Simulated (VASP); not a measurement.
All values below come from PBE GGA, VASP's PBE PAW potentials (set 64) (plane waves; VASP).

The input files of a VASP run:

### INCAR
```
# general
SYSTEM =InP
PREC   =Accurate
ENCUT  =300
LREAL  =.FALSE.
LASPH  =.TRUE.

# electronic loop
EDIFF  =1E-6
NELM   =100
ALGO   =Normal
LMAXMIX=4

# smearing
ISMEAR =-1
SIGMA  =0.05

# functional
GGA    =PE

# ions
ISIF   =2

# output
LWAVE  =.FALSE.
LCHARG =.FALSE.
```

File POSCAR:
```
InP
1
    0.0000000000     2.8929360000     2.8929360000
    2.8929360000     0.0000000000     2.8929360000
    2.8929360000     2.8929360000     0.0000000000
In P
1 1
Direct
 -0.0014460000  -0.0006570000  -0.0003960000
  0.2514460000   0.2506570000   0.2503960000
```

**KPOINTS**
```
Automatic mesh
0
Gamma
8 8 8
0 0 0
```

POTCAR, in this order: In_d P (PBE.64 set). Program: vasp_std.

What VASP printed:

**OUTCAR**
```
 ion  position               nearest neighbor table
   1  0.999  0.999  1.000-   2 2.50   2 2.50   2 2.50   2 2.52
   2  0.251  0.251  0.250-   1 2.50   1 2.50   1 2.50   1 2.52
  LATTYP: Found a face centered cubic cell.
 ALAT       =     5.7858720000
 Subroutine PRICEL returns:
 Original cell was already a primitive cell.
 Subroutine GETGRP returns: Found  1 space group operations
The static configuration has the point symmetry C_1 .
The dynamic configuration has the point symmetry C_1 .
 Subroutine INISYM returns: Found  1 space group operations
 Subroutine IBZKPT returns following result:
 Found    260 irreducible k-points:

 Following reciprocal coordinates:
            Coordinates               Weight
  0.000000  0.000000  0.000000      1.000000
  0.125000  0.000000  0.000000      2.000000
  0.000000  0.125000  0.000000      2.000000
  0.000000  0.000000  0.125000      2.000000
  0.125000  0.125000  0.125000      2.000000
  0.250000  0.000000  0.000000      2.000000
  0.000000  0.250000  0.000000      2.000000
  0.000000  0.000000  0.250000      2.000000
  0.250000  0.250000  0.250000      2.000000
...
```

### OSZICAR
```
       N       E                     dE             d eps       ncg     rms          rms(c)
DAV:   1     0.941708119121E+02    0.94171E+02   -0.64391E+03  6876   0.106E+03
DAV:   2    -0.290685052480E+01   -0.97078E+02   -0.94428E+02  7205   0.273E+02
DAV:   3    -0.862412623021E+01   -0.57173E+01   -0.56783E+01  8790   0.744E+01
DAV:   4    -0.875309721087E+01   -0.12897E+00   -0.12891E+00  8276   0.123E+01
DAV:   5    -0.875841060374E+01   -0.53134E-02   -0.53133E-02  9558   0.205E+00    0.610E+00
DAV:   6    -0.835160077154E+01    0.40681E+00   -0.74408E-01  9823   0.157E+01    0.375E+00
DAV:   7    -0.831843562620E+01    0.33165E-01   -0.22173E-01  9074   0.417E+00    0.133E+00
DAV:   8    -0.831835783823E+01    0.77788E-04   -0.19154E-02  8366   0.204E+00    0.419E-01
DAV:   9    -0.831899568030E+01   -0.63784E-03   -0.22033E-03  8634   0.743E-01    0.207E-01
DAV:  10    -0.831904994464E+01   -0.54264E-04   -0.23488E-04 10276   0.143E-01    0.153E-01
DAV:  11    -0.831908296923E+01   -0.33025E-04   -0.15714E-05  7728   0.348E-02    0.789E-02
DAV:  12    -0.831910525156E+01   -0.22282E-04   -0.63409E-05  7359   0.136E-01    0.245E-02
DAV:  13    -0.831910553899E+01   -0.28743E-06   -0.26716E-06  8642   0.155E-02
   1 F= -.83191055E+01 E0= -.83191051E+01  d E =-.800391E-06
```

File OUTCAR:
```
------------------------ aborting loop because EDIFF is reached ----------------------------------------
  FORCE on cell =-STRESS in cart. coord.  units (eV):
  Direction    XX          YY          ZZ          XY          YZ          ZX
  --------------------------------------------------------------------------------------
  Total        1.8392151      1.8381191      1.8376298     -0.1246014     -0.0601176     -0.1087318
  in kB       60.8550509     60.8187888     60.8025972     -4.1227510     -1.9891403     -3.5976641
  external PRESSURE =      60.8254790 kB  Pullay stress =       0.0000000 kB
  volume of cell :       48.42
      direct lattice vectors                 reciprocal lattice vectors
     0.000000000  2.892936000  2.892936000    -0.172834795  0.172834795  0.172834795
     2.892936000  0.000000000  2.892936000     0.172834795 -0.172834795  0.172834795
     2.892936000  2.892936000  0.000000000     0.172834795  0.172834795 -0.172834795
  FREE ENERGIE OF THE ION-ELECTRON SYSTEM (eV)
  ---------------------------------------------------
  free  energy   TOTEN  =        -8.3191055390 eV

  energy  without entropy=       -8.3191047386  energy(sigma->0) =       -8.31910514
```
(Selected blocks of OUTCAR.)

At this cut-off the stress carries a Pulay error, which pulls relaxed volumes low.

The structure comes from a computed database's InP entry; how it stands against other phases isn't given here. The lattice vectors were scaled by 0.98 from that entry, which is the main source of the large positive pressure. The cell was not relaxed at this level, and atoms are displaced from their ideal sites.
